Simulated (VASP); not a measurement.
# H14CO8 in VASP: a series of runs, part 2 of 2

VASP 6.6.1. Earlier steps stand in the parts before.

## (3) Single point, PBE+D3(BJ)

File INCAR:

```
SYSTEM = H14CO8
PREC = Accurate ; ENCUT = 520
EDIFF = 1E-6 ; ISMEAR = -1
SIGMA = 0.02 ; LREAL = Auto
LASPH = .True. ; NELM = 60
ALGO = Normal ; ISIF = 2
LWAVE = .False. ; LCHARG = .True.
GGA = PE ; IVDW = 12
LELF = .True. ; LVHAR = .True.
NBANDS = 50
```

File KPOINTS:

```
regular mesh
0
Gamma
  1 1 1
  0 0 0
```

File POSCAR:

```
H14CO8
1.0
    6.0248970000      0.0000000000      0.0000000000
    0.0000000000      6.0248970000      0.0000000000
    0.0000000000      0.0000000000      6.0248970000
O H C
8 14 1
Direct
    0.3386115978      0.3407527133      0.7437637523
    0.6371561207      0.2428091302      1.0453124759
    0.7161948163      0.3885211648      0.5326066155
    0.9924319038      1.0160339671      0.7234978457
    0.1536955736      0.6361270574      0.4789625449
    0.2467428074      0.0764826353      0.2975154596
    0.6903022574      0.7156470891     -0.1779117552
    0.6901860729      0.8407114678      0.1837209831
    0.2663614000      0.2182775905      0.6718621082
    0.2693821986      0.4549123412      0.6325419339
    0.5160420170      0.2847517559      0.9481323913
    0.6391810516      0.0709887655      1.1141103325
    0.8130595428      0.5072783817      0.5875619118
    0.5825327802      0.3703797758      0.6236953096
    0.9283312229      1.1537292671      0.6597789141
    1.0096106207      0.9224722016      0.5961927648
    0.1965178824      0.7625690530      0.3634253001
    0.1315043228      0.4967885758      0.4159241229
    0.1555047331      0.0468389750      0.1759864111
    0.3451179331      0.1742602405      0.2259789669
    0.7588179516      0.8824383222     -0.1901443294
    0.5944665942      0.5215524846      0.0869060500
    0.6557954435      0.6953645847      0.0369964831
```

Potentials or basis: VASP PAW PBE potentials, release 64 (O, H, C).

Command:

```bash
> cat potpaw_PBE.64/O/POTCAR potpaw_PBE.64/H/POTCAR potpaw_PBE.64/C/POTCAR > POTCAR
> mpirun -np 1 vasp_gam > vasp.out
```

OUTCAR:

```text
SYSTEM = H14CO8
   PREC = Accurate
   ENCUT = 520
   EDIFF = 1E-6
   ISMEAR = -1
   LREAL = Auto
   LASPH = .True.
   NELM = 60
   ISIF = 2
   GGA = PE
   IVDW = 12
 IVDW          = 12

 ion  position               nearest neighbor table
   1  0.339  0.341  0.744-   9 0.96  10 1.05
   2  0.637  0.243  0.045-  11 0.97  12 1.12
   3  0.716  0.389  0.533-  14 0.98  13 0.98
   4  0.992  0.016  0.723-  16 0.96  15 0.99
[... 286 lines left out ...]
  -------------------------------------------------------------------------------------
  Total       2.86205     0.05996     2.53068     0.86081     3.86461    -0.03832
  in kB      20.96709     0.43929    18.53953     6.30625    28.31177    -0.28076
  external pressure =       13.32 kB  Pullay stress =        0.00 kB

 VOLUME and BASIS-vectors are now :
 -----------------------------------------------------------------------------
  energy-cutoff  :      520.00
  volume of cell :      218.70
      direct lattice vectors                 reciprocal lattice vectors
     6.024897000  0.000000000  0.000000000     0.165977941  0.000000000  0.000000000
     0.000000000  6.024897000  0.000000000     0.000000000  0.165977941  0.000000000
     0.000000000  0.000000000  6.024897000     0.000000000  0.000000000  0.165977941

 POSITION                                       TOTAL-FORCE (eV/Angst)
 -----------------------------------------------------------------------------------
      2.04010      2.05300      4.48110        -1.259057      1.670640     -1.608989
      3.83880      1.46290      0.27300         0.478095     -1.925406      1.824837
      4.31500      2.34080      3.20890         1.702700     -0.490434     -0.939457
      5.97930      0.09660      4.35900        -0.454950      0.895089      0.490441
      0.92600      3.83260      2.88570         0.642092      4.041237     -0.259572
      1.48660      0.46080      1.79250        -0.467279     -0.778508      2.051242
[... 15 lines left out ...]
      3.58160      3.14230      0.52360         0.699588      0.791632     -0.142084
      3.95110      4.18950      0.22290        -0.113480     -0.489274      1.642103
 -----------------------------------------------------------------------------------
    total drift:                                0.004318     -0.014158      0.014833

  FREE ENERGIE OF THE ION-ELECTRON SYSTEM (eV)
  ---------------------------------------------------
  free  energy   TOTEN  =      -116.5225751402 eV

  energy  without entropy=     -116.5225751402  energy(sigma->0) =     -116.52257514
```

stdout:

```text
POSCAR found type information on POSCAR O H C
 POSCAR found :  3 types and      23 ions
 scaLAPACK will be used
 LDA part: xc-table for (Slater+PW92), standard interpolation
 POSCAR, INCAR and KPOINTS ok, starting setup
 FFT: planning ... GRIDC
 FFT: planning ... GRID_SOFT
 FFT: planning ... GRID
 WAVECAR not read
 entering main loop
```

Wall time 22 s (1 thread of Intel Xeon Platinum 8488C (Sapphire Rapids), shared host); peak memory 0.31 GiB.

What came out:

```yaml
Free_energy: -116.5226 eV
Pressure: 1.3 GPa
Largest_force: 4.100 eV/Å
Band_gap_on_the_k_mesh: 3.98 eV
Dispersion_energy_per_atom: -0.041 eV
```

Forces on the atoms (eV/Å):
```
O   -1.259  1.671 -1.609
O    0.478 -1.925  1.825
O    1.703 -0.490 -0.939
O   -0.455  0.895  0.490
O    0.642  4.041 -0.260
O   -0.467 -0.779  2.051
O    0.324  2.816  1.225
O   -0.533 -0.724 -1.407
H   -0.192 -1.783  0.327
H    1.418  0.203  2.035
H   -0.501 -0.763 -0.550
H    0.215  1.985 -1.259
H   -1.014 -0.249  0.070
H    0.156  0.326  0.340
H   -0.514  0.031  0.152
H    0.233 -0.741 -0.621
H   -0.169 -2.289  1.658
H   -0.801 -1.655 -2.221
H   -2.084 -0.580 -1.784
H    2.320  1.317 -0.526
H   -0.086 -1.609 -0.496
H    0.700  0.792 -0.142
C   -0.113 -0.489  1.642
```

Caveat: the k points lie up to 1.04 Å⁻¹ apart.

## (4) Molecular dynamics, PBE+D3(BJ)

File INCAR:

```
PREC = Accurate
ENCUT = 520
EDIFF = 1E-5
ISMEAR = -1
SIGMA = 0.02
LREAL = Auto
LASPH = T
NELM = 80
ALGO = Normal
ISIF = 2
LWAVE = F
LCHARG = T
GGA = PE
IVDW = 12
NBANDS = 50
IBRION = 0
NSW = 40
POTIM = 0.5
TEBEG = 1000.0
TEEND = 1000.0
ISYM = 0
NELMIN = 4
RANDOM_SEED = 849346 0 0
MDALGO = 3
LANGEVIN_GAMMA = 20 20 20
```

File KPOINTS:

```
regular mesh
0
Gamma
  1 1 1
```

File POSCAR:

```
H14CO8
1.0
    6.0248970000      0.0000000000      0.0000000000
    0.0000000000      6.0248970000      0.0000000000
    0.0000000000      0.0000000000      6.0248970000
O H C
8 14 1
Direct
    0.4565441100      0.4038279800      0.5026581400
    0.3237403600      0.1099535500      0.8469141600
    0.9257685500      0.4036318900      0.6110460300
    0.7216726500      0.9700074200      0.7014904300
    0.1877014800      0.7817043600      0.5363054900
    0.0715132900      0.1167610800      0.2375066300
    0.4432472600      0.6548348400      0.0280904300
    0.7279597500      0.7806313400      0.2385096800
    0.6115785700      0.4310995100      0.5435429600
    0.3829026700      0.5497266400      0.5090965200
    0.3278487800      0.2390345200      0.7454833400
    0.4745944700      0.0488389400      0.8184762000
    0.9941228100      0.5543377700      0.6081990200
    0.9942224400      0.3321215300      0.4798026700
    0.7953402500      1.1144375200      0.6834197200
    0.6979746200      0.9170947200      0.5496145300
    0.2239546800      0.8833282000      0.6601031200
    0.1383438000      0.8868656200      0.4200933000
   -0.0575899400      0.0495753600      0.1664785800
    0.1750202600      0.1469099200      0.1134573900
    0.3658295200      0.7785815400      0.1013087000
    0.7460119500      0.5145476700      0.0257082700
    0.6505402700      0.6503888000      0.1046648900
```

Command:

```bash
> cat potpaw_PBE.64/O/POTCAR potpaw_PBE.64/H/POTCAR potpaw_PBE.64/C/POTCAR > POTCAR
> mpirun -np 1 vasp_gam > vasp.out
```

It took 5.4 min on 1 thread of Intel Xeon Platinum 8488C (Sapphire Rapids), shared host; peak memory 0.36 GiB.

Results (log left out):

```yaml
Dispersion_energy_per_atom: -0.041 eV
```

Step by step:
```tsv
step	potential energy change (eV)	largest force (eV/Å)	pressure (GPa)	volume (Å³)	temperature (K)
1	0.0000	0.4811	-0.37	218.70	1015
2	0.0906	1.4978	-0.36	218.70	1019
3	0.3055	2.8170	-0.34	218.70	953
4	0.5584	3.7605	-0.44	218.70	876
5	0.7573	4.0358	-0.59	218.70	815
6	0.8476	3.5474	-0.81	218.70	771
7	0.8445	2.6361	-1.29	218.70	781
8	0.7977	2.7187	-1.81	218.70	830
9	0.7472	2.9113	-2.16	218.70	846
10	0.7540	3.1080	-2.52	218.70	843
11	0.8119	3.3201	-2.54	218.70	834
12	0.9437	3.5489	-2.25	218.70	822
13	1.1502	3.7334	-1.69	218.70	793
14	1.3954	3.9510	-1.09	218.70	716
15	1.5846	4.0739	-0.63	218.70	687
16	1.6755	4.6741	-0.35	218.70	703
17	1.6471	4.7024	-0.26	218.70	717
18	1.5153	4.1521	-0.42	218.70	736
19	1.3381	3.3412	-0.66	218.70	763
20	1.2064	2.7989	-0.75	218.70	774
21	1.1730	2.5318	-0.66	218.70	776
22	1.2683	2.6984	-0.34	218.70	783
23	1.4881	3.3508	0.29	218.70	756
24	1.7780	5.2772	1.02	218.70	685
25	1.9753	5.9692	1.41	218.70	665
26	2.0358	5.5376	1.53	218.70	674
27	1.9087	4.1179	1.14	218.70	702
28	1.6877	3.3812	0.44	218.70	804
29	1.4666	2.4199	-0.50	218.70	947
30	1.3272	2.3733	-1.23	218.70	1018
31	1.3210	2.3738	-1.65	218.70	1032
32	1.4416	2.6062	-1.81	218.70	1025
33	1.6526	2.9391	-1.71	218.70	974
34	1.9212	3.2314	-1.45	218.70	878
35	2.1264	3.6532	-1.12	218.70	818
36	2.1853	4.1035	-1.10	218.70	807
37	2.1276	4.0482	-1.15	218.70	800
38	1.9743	3.6150	-1.22	218.70	843
39	1.8078	3.5563	-1.29	218.70	897
40	1.7253	3.4589	-1.27	218.70	910
```

Caveat: the k points lie up to 1.04 Å⁻¹ apart.

## (5) Molecular dynamics, PBE+D3(BJ)

File INCAR:

```
  PREC = Accurate
  ENCUT = 520
  EDIFF = 1E-5
  ISMEAR = -1
  SIGMA = 0.02
  LREAL = Auto
  LASPH = T
  NELM = 60
  ALGO = Normal
  ISIF = 2
  LWAVE = F
  LCHARG = F
  GGA = PE
  IVDW = 12
  NBANDS = 50
  IBRION = 0
  NSW = 40
  POTIM = 0.5
  TEBEG = 1000.0
  TEEND = 1000.0
  ISYM = 0
  NELMIN = 4
  RANDOM_SEED = 56377 0 0
  MDALGO = 1
  ANDERSEN_PROB = 0.0
```

File KPOINTS:

```
Automatic mesh
0
Gamma
  1 1 1
```

File POSCAR:

```
H14CO8
1.0
    6.0248970000      0.0000000000      0.0000000000
    0.0000000000      6.0248970000      0.0000000000
    0.0000000000      0.0000000000      6.0248970000
O H C
8 14 1
Direct
    0.4253510700      0.4123289900      0.5784315100
    0.5272960400      0.2517233300      0.9710338700
    0.9572582100      0.3304129000      0.5565239300
    0.8637218900      0.9780817100      0.7807449100
    0.2230864300      0.8403308300      0.5054681300
    0.1472702800      0.0560893900      0.1269287300
    0.5100080400      0.7345379300      0.0062691900
    0.8071539000      0.6659553500      0.2556834300
    0.5711851000      0.3953935500      0.5205278500
    0.3207792300      0.5310141600      0.5308844400
    0.4814096900      0.3354592900      0.8310846300
    0.6552072000      0.1985810500      0.9072773800
    0.9132015700      0.4896699200      0.5122350600
    0.9551066900      0.2670210400      0.4074232500
    0.9021345600      1.1286981700      0.7005717000
    0.8899230300      0.8660630900      0.6646445800
    0.2586766200      0.9632037200      0.6223855300
    0.1948332400      0.9199454400      0.3721298100
    0.0352080900     -0.0125113200      0.0159201500
    0.2983269700      0.0848601600      0.0588459300
    0.5730366700      0.8709131800     -0.0248347600
    0.5696176100      0.4512290100      0.1748128700
    0.6267612300      0.6266796800      0.1506407000
```

Command:

```bash
> cat potpaw_PBE.64/O/POTCAR potpaw_PBE.64/H/POTCAR potpaw_PBE.64/C/POTCAR > POTCAR
> mpirun -np 1 vasp_gam > vasp.out
```

It took 4.8 min on 1 thread of Intel Xeon Platinum 8488C (Sapphire Rapids), shared host; peak memory 0.36 GiB.

Results (log left out):

- Dispersion energy per atom: -0.041 eV

Caveat: the k points lie up to 1.04 Å⁻¹ apart.
